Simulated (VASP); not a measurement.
Data:

```xyz
3
Lattice="4.1686 0.0000 0.0000 -2.0843 3.6101 0.0000 0.0000 0.0000 7.1462" Properties=species:S:1:pos:R:3 pbc="T T T"
Mn     0.0000     0.0000     0.0000
I      0.0000     2.4067     1.6500
I      2.0843     1.2034     5.4962
```

All values below come from PBEsol GGA, VASP's PBE PAW potentials (set 64) (plane waves; VASP). Numerical set-up: 300 eV cut-off, 5×5×3 Γ-centred mesh, Fermi-Dirac smearing of 0.050 eV, potentials Mn_pv I.

At this cut-off the stress carries a Pulay error, which pulls relaxed volumes low. The run has a spin-polarised start. With one Mn per cell the order is ferromagnetic. Other spin orders were not tried in this run.

Problem. Give the force on each atom (eV/Å).

Solution. 
| atom | Fx | Fy | Fz |
|---|---|---|---|
| Mn1 | 0.000 | 0.000 | 0.000 |
| I2 | 0.000 | 0.000 | -0.247 |
| I3 | 0.000 | 0.000 | 0.247 |

Problem. Give the stress tensor in GPa (positive for a compressed cell).

Solution. 
```
-2.03   0.00   0.00
 0.00  -2.03   0.00
 0.00   0.00  -1.51
```
The pressure is its mean diagonal, -1.85 GPa.

The structure comes from a computed database's MnI2 entry (P-3m1); how it stands against other phases isn't given here. The cell was not relaxed at this level.
